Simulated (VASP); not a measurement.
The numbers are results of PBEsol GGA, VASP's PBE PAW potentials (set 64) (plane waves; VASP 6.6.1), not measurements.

A VASP calculation is set up with these files.

### KPOINTS
```
k-points along high-symmetry lines
15
Line-mode
Reciprocal
  0.000000   0.000000   0.000000 ! GAMMA
  0.500000   0.000000   0.500000 ! X

  0.500000   0.000000   0.500000 ! X
  0.625000   0.250000   0.625000 ! U

  0.375000   0.375000   0.750000 ! K
  0.000000   0.000000   0.000000 ! GAMMA

  0.000000   0.000000   0.000000 ! GAMMA
  0.500000   0.500000   0.500000 ! L

  0.500000   0.500000   0.500000 ! L
  0.500000   0.250000   0.750000 ! W

  0.500000   0.250000   0.750000 ! W
  0.500000   0.000000   0.500000 ! X
```

POSCAR:
```
Pd
2.7377360
  0.0000000000   0.7071066804   0.7071066804
  0.7071066804   0.0000000000   0.7071066804
  0.7071066804   0.7071066804   0.0000000000
Pd
1
Cartesian
  0.0000000000   0.0000000000   0.0000000000
```

**INCAR**
```
! general
SYSTEM   =  Pd
PREC     =  Accurate
ENCUT    =  400   ! plane-wave cut-off (eV)
LREAL    =  .False.   ! projection in real space or not
LASPH    =  .True.
ICHARG   =  11

! electronic loop
EDIFF    =  1E-7
NELM     =  100
ALGO     =  Normal   ! blocked Davidson
LMAXMIX  =  4   ! l cut-off of mixed one-centre charges

! smearing
ISMEAR   =  0   ! Gaussian
SIGMA    =  0.05

! functional
GGA      =  PS   ! PBEsol

! output
LWAVE    =  .False.
LCHARG   =  .False.
LORBIT   =  11
```

POTCAR, in this order: Pd (PBE.64 set). Program: vasp_std. Read from the step before: CHGCAR.

Output

### OSZICAR
```
       N       E                     dE             d eps       ncg     rms          rms(c)
DAV:   1     0.313864088819E+02    0.31386E+02   -0.45665E+03  1652   0.827E+02
DAV:   2    -0.586739956160E+01   -0.37254E+02   -0.35759E+02  1739   0.173E+02
DAV:   3    -0.613295720768E+01   -0.26556E+00   -0.26506E+00  1922   0.170E+01
DAV:   4    -0.613430244264E+01   -0.13452E-02   -0.13451E-02  2018   0.104E+00
DAV:   5    -0.613431635105E+01   -0.13908E-04   -0.13908E-04  1983   0.828E-02
DAV:   6    -0.613431658984E+01   -0.23879E-06   -0.23910E-06  2171   0.763E-03
DAV:   7    -0.613431659458E+01   -0.47422E-08   -0.40560E-08  1840   0.683E-04
   1 F= -.61343166E+01 E0= -.61328991E+01  d E =-.283495E-02
```

OUTCAR:
```
 val. band max:       10.1193378283   @ k =   0.5536   0.1071   0.5536

 cond. band min:      10.1446563940   @ k =   0.5000   0.0179   0.5179



 k-point     1 :       0.0000    0.0000    0.0000
  band No.  band energies     occupation
      1       2.5314      2.00000
      2       6.9723      2.00000
      3       6.9723      2.00000
      4       6.9723      2.00000
      5       8.6514      2.00000
      6       8.6514      2.00000
      7      27.0343      0.00000
      8      31.8993      0.00000
      9      31.8994      0.00000

 k-point     2 :       0.0357    0.0000    0.0357
  band No.  band energies     occupation
      1       2.5946      2.00000
      2       6.9364      2.00000
      3       7.0011      2.00000
      4       7.0011      2.00000
      5       8.6137      2.00000
      6       8.6651      2.00000
      7      27.1070      0.00000
      8      31.6380      0.00000
      9      31.8706      0.00000

 k-point     3 :       0.0714    0.0000    0.0714
  band No.  band energies     occupation
      1       2.7818      2.00000
      2       6.8320      2.00000
      3       7.0875      2.00000
      4       7.0875      2.00000
      5       8.5062      2.00000
      6       8.7065      2.00000
      7      27.3197      0.00000
      8      31.0483      0.00000
      9      31.7570      0.00000

 k-point     4 :       0.1071    0.0000    0.1071
  band No.  band energies     occupation
      1       3.0842      2.00000
      2       6.6677      2.00000
      3       7.2300      2.00000
      4       7.2300      2.00000
      5       8.3424      2.00000
      6       8.7737      2.00000
      7      27.6563      0.00000
      8      30.3936      0.00000
      9      31.4833      0.00000

 k-point     5 :       0.1429    0.0000    0.1429
  band No.  band energies     occupation
      1       3.4843      2.00000
      2       6.4564      2.00000
      3       7.4265      2.00000
      4       7.4265      2.00000
...
```

The density is held fixed in this step, so its total energy and stress have no physical meaning. Pd is a metal: the printed valence band maximum and conduction band minimum are only levels sampled on either side of the Fermi level that this run sets from the k-points of the path, and the difference between them is not a band gap.

The compound is Pd in the fcc structure. It was relaxed first.
